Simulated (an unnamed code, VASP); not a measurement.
## ZrSe2: VASP beside the unnamed code

One calculation is typed for both programs; each brings its own data sets. How far apart do they land? The cell is taken from a series of runs on this material, whose earlier steps may have relaxed, scaled, displaced or heated it; both programs get it as it stands.

Calculated with the unnamed code; plane waves, with VASP 6.6.1 beside it; LDA.

## Step 1: The starting structure

The cell holds 3 atoms: 1 Zr and 2 Se. Its edges and angles: a = 3.505 Å, b = 3.586 Å, c = 30.460 Å, α = 90.0°, β = 90.0°, γ = 119.3°. Vacuum lies along c.

## Step 2: unnamed code: zone-centre phonons, LDA

The unnamed code runs on its PAW soft_1 files.

Second derivatives magnify differences that forces hide, and they need a tight electronic threshold.

Contents of input.yaml:

```yaml
crystal:
  lattice:
    - [3.5046869055, 0.0, 0.0]
    - [-1.7523434528, 3.1290184457, 0.0]
    - [0.0, 0.0, 30.46]
  atoms:
    - { symbol: Zr, position: [0.3358332886, 0.6716665772, 0.3282994091] }
    - { symbol: Se, position: [0.665416689, 0.3308333781, 0.383723418] }
    - { symbol: Se, position: [0.665416689, 0.3308333781, 0.2728754002] }
  periodic: [true, true, false]
kpoints:
  mp_grid: { grid: [9, 9, 1] }
hamiltonian:
  xc: lda
  pseudopotentials: { kind: paw, paw: { folder: soft_1 }, xc_functional: pbe }
scf:
  occupations: { method: fixed }
output:
  eigenvalues: true
phonons:
  method: dfpt
```

Run with:

```sh
dft run input.yaml --threads 4 --pin off --max-ram 16384MiB --backend cpu --events-out ev --progress --plain --runs-dir out
```

Numbers of over 12 decimals in the logs are rounded to 6 here.

Log:

```text
Warning: crystal.symmetry: narrowed to the stabiliser of the run's FFT grids — unitary ops 4 → 2. A phonons.method: dfpt run fills in the rows of the dynamical matrix that it does not solve by its symmetry operations, which is exact only for operations that map its FFT grids onto themselves: filled in by any other, the frequencies could depend on the order in which like atoms are typed, or, by more than the grids' own error, on where the crystal sits among the grids' points. Excluded: 2 operations. The run can therefore solve more perturbations, solve them on more k-points, or both, and cost more. [rest of the remark cut]
Engine: dft, aarch64-unknown-linux-gnu
Pseudopotentials: kind: paw
Pseudopotential: Zr, paw, valence charge 12, recommended cutoff 420 eV (normal), soft_1/Zr.paw
Pseudopotential: Se, paw, valence charge 16, recommended cutoff 420 eV (normal), soft_1/Se.paw
Functional definition: SPW92
  exchange = slater_x
  correlation = pw_c
Crystal: 3 atoms, lattice volume = 334.031 Å³
Basis set: ecut = 420 eV, 6427 PW (Γ), exchange–correlation on 48×48×432 points (8 copies of the dense FFT grid, shifted against one another)
Bands: 27, of which v1, the nominal top of the filled ones, is band 22 counted from 1 (21 counted from 0)
Symmetry: 4 space group operations
k-points: 25 of 81 (irreducible under 2 space group operations, time reversal used)
Non-local potential: Zr, projectors of the file, l = 0: 3, l = 1: 2, l = 2: 2, l = 3: 1
Non-local potential: Se, projectors of the file, l = 0: 2, l = 1: 2, l = 2: 3, l = 3: 1
PAW form: soft (Blöchl's): semilocal exchange-correlation on the pseudo side does not see the compensation charge
PAW frozen core: Zr, regenerated for the run's functional, and the local potential with it (the file was generated under x = pbe(κ = 0.804, μ = 0.219515), c = pbe(β = 0.066725))
PAW frozen core: Se, regenerated for the run's functional, and the local potential with it (the file was generated under x = pbe(κ = 0.804, μ = 0.219515), c = pbe(β = 0.066725))
PAW one-centre angular grid: Zr, 590 points (default); XC on 64 Gauss nodes
PAW one-centre angular grid: Se, 590 points (default); XC on 64 Gauss nodes
Initial density: superposition of atomic densities (neutral atoms: chi_scale 0, normalization atom)
Initial wavefunctions: pseudopotential atomic-orbital guess
Functional: x = slater, c = lda
SCF iter   1: F=—  HF=-14848.008241 eV  |F-HF|=—  |Δ(HF+E_count)|=         —  Δρ=1.76e-2  dr2=1.62e0  ethr=3.10e-3  ⟨swp⟩=7.4  Hψ=3172  notcnv=0  defer=66
preconditioner: auto → Resta (q_TF=auto, 1.946 Å⁻¹)  ε∞=1.9  [insulator: Δε(μ)=0.895 eV  Ē_g=8.409 eV  n_scr=18 (ndim 8)  ℏωp=8.1 eV  f_vac=0.760  ε∞_Penn≈1.9  vacuum switching on, ρ_ref=5.1e-3 e/Å³]
SCF iter   2: F=—  HF=-14847.493151 eV  |F-HF|=—  |Δ(HF+E_count)|=   5.15e-1  Δρ=7.05e-3  dr2=2.12e-1  ethr=3.10e-3  ⟨swp⟩=3.1  Hψ=1341  notcnv=0  defer=60
SCF iter   3: F=—  HF=-14847.465202 eV  |F-HF|=—  |Δ(HF+E_count)|=   2.79e-2  Δρ=4.29e-3  dr2=1.86e-1  ethr=4.82e-4  ⟨swp⟩=4.4  Hψ=1427  notcnv=0  defer=74
SCF iter   4: F=—  HF=-14847.436904 eV  |F-HF|=—  |Δ(HF+E_count)|=   2.83e-2  Δρ=1.72e-3  dr2=1.24e-2  ethr=4.22e-4  ⟨swp⟩=3.3  Hψ=952  notcnv=0  defer=75
SCF iter   5: F=—  HF=-14847.435184 eV  |F-HF|=—  |Δ(HF+E_count)|=   1.72e-3  Δρ=3.76e-4  dr2=3.59e-4  ethr=2.82e-5  ⟨swp⟩=3.1  Hψ=1143  notcnv=0  defer=75
SCF iter   6: F=—  HF=-14847.435282 eV  |F-HF|=—  |Δ(HF+E_count)|=   9.76e-5  Δρ=1.19e-4  dr2=3.41e-5  ethr=8.15e-7  ⟨swp⟩=3.8  Hψ=1537  notcnv=0  defer=75
SCF iter   7: F=—  HF=-14847.435298 eV  |F-HF|=—  |Δ(HF+E_count)|=   1.64e-5  Δρ=1.86e-5  dr2=2.33e-6  ethr=7.76e-8  ⟨swp⟩=3.5  Hψ=1157  notcnv=0  defer=74
SCF iter   8: F=—  HF=-14847.435369 eV  |F-HF|=—  |Δ(HF+E_count)|=   7.09e-5  Δρ=6.94e-6  dr2=2.02e-7  ethr=5.31e-9  ⟨swp⟩=3.0  Hψ=1155  notcnv=0  defer=70
SCF iter   9: F=—  HF=-14847.435369 eV  |F-HF|=—  |Δ(HF+E_count)|=   1.17e-7  Δρ=1.80e-6  dr2=7.15e-9  ethr=4.59e-10  ⟨swp⟩=2.9  Hψ=1279  notcnv=0  defer=70
SCF iter  10: F=—  HF=-14847.435369 eV  |F-HF|=—  |Δ(HF+E_count)|=   4.86e-9  Δρ=2.03e-7  dr2=1.37e-10  ethr=1.63e-11  ⟨swp⟩=3.2  Hψ=1400  notcnv=0  defer=70
SCF iter  11: F=-14847.435369 eV  HF=-14847.435369 eV  |F-HF|=2.22e-10  |Δ(HF+E_count)|=   1.17e-9  Δρ=7.89e-8  dr2=2.42e-11  ethr=1.00e-12  ⟨swp⟩=25.0  Hψ=6598  notcnv=0
SCF 1 converged in 11 iterations: F = -14847.435369 eV  dr2 = 2.42e-11
  greatest PAW one-centre occupation: 1.000 electrons in one spin orbital (limit 2), on the Se atom at site 2 (counted from 0), in its partial waves of l = 2
DFPT response loops at Γ: preconditioner auto → none (the input reference at scf.mixing.eps_inf says where Resta's filter doesn't serve); β = 0.50; Broyden in place of MSR1
SCF converged after 11 iterations
Free energy (F): -14847.435369 eV
Harris-Foulkes:  -14847.435369 eV  (|F-HF|=2.22e-10)
Internal energy: -14847.435369 eV  (E = F + TS)
E sigma→0 (E₀):  -14847.435369 eV
Fermi energy:    -6.393776 eV
--- Per-component energies (eV) ---
  E_band       = -1536.001582
  E_kinetic    = 542.331580
  E_local      = -99613.891460  (includes V_loc(G=0)·N_el)
  E_nonlocal   = -623.064504
  E_hartree    = 49505.099596
  E_xc         = -324.719903
  E_vxc        = -365.690985  (∫ρ·V_xc dr)
  E_paw        = -6950.358727  (= ΣΔE_a)
  E_vpaw       = -485.884178  (= ΣTr[D̂ρ^β])
  E_aug_tail   = -0.000782  (compensation charges beyond the density's cutoff)
  E_ewald      = 42612.363711
  E_core_change = 4.805120  (= ΣΔE_core)
  E_smearing   = -0.000000  (= −TS)
  E_closure    = -0.000000  (closes the sum)
  Σ components = -14847.435369   (vs F -14847.435369, Δ=0.00e0)
--- Band table (eV; the first three rows and the last of 25) ---
  k-point 0: bands = [... 18 lower, -7.3871, -7.0780, -6.6629, -6.3938, -4.6095, -2.6632, -2.5541, -2.5332, ... 1 higher]
  k-point 1: bands = [... 18 lower, -7.5403, -7.2667, -6.6294, -6.5558, -4.7986, -2.9338, -2.6923, -2.4452, ... 1 higher]
  k-point 2: bands = [... 18 lower, -8.3079, -7.1098, -6.9661, -6.7297, -5.3849, -2.9402, -2.6335, -2.5001, ... 1 higher]
  k-point 24: bands = [... 18 lower, -8.9929, -8.2344, -7.6814, -6.7420, -5.5657, -2.8755, -2.1639, -2.0608, ... 1 higher]
--- Phonons (Γ-DFPT): 9 representative perturbations + reference, on 25 of 81 k-points (Σ response iterations 46) ---
  ASR residual: 1.901e-4 → 0.000e0 eV/Å²; symmetrization residual: 1.899e-5 eV/Å²
  The last average, over the group as it would stand without the narrowing to the FFT grids, took up to 1.815e-5 eV/Å² of the zone centre's force constants
  ASR residual per site (eV/Å²): 1.90e-4 4.68e-5 5.74e-5
  Γ frequencies (cm⁻¹): 0.00 0.00 0.00 64.49 78.37 176.63 197.88 219.23 267.86
  non-analytic LO–TO correction: not included (Born effective charges unavailable; polar crystals: no LO–TO splitting at Γ)
```

The job ended after 77 s (4 threads of Arm Neoverse V1, shared host; peak memory 1.2 GiB).

In the SCF lines HF is the Harris–Foulkes energy and dr2 the Hartree energy of the density residual, in eV; the loop may stop once dr2 is under the threshold and the program's other checks hold. Hψ counts applications of the Hamiltonian.

(Continued in part 2 of 2.)

[Lines on the potential files, build, host, timing and source positions are cut from VASP's logs without a mark.]

[Logs are printed without paths, hosts, clocks, repeated set-up lines and the standing remarks that a program may print on its own settings, such as how far it seeks lower states.]

[Hosts, paths, dates, database ids (printed as entryN), source tags and the programs' standing remarks are cut or masked in the printed files.]

[VASP runs that did not converge can be left out without a line of their own.]
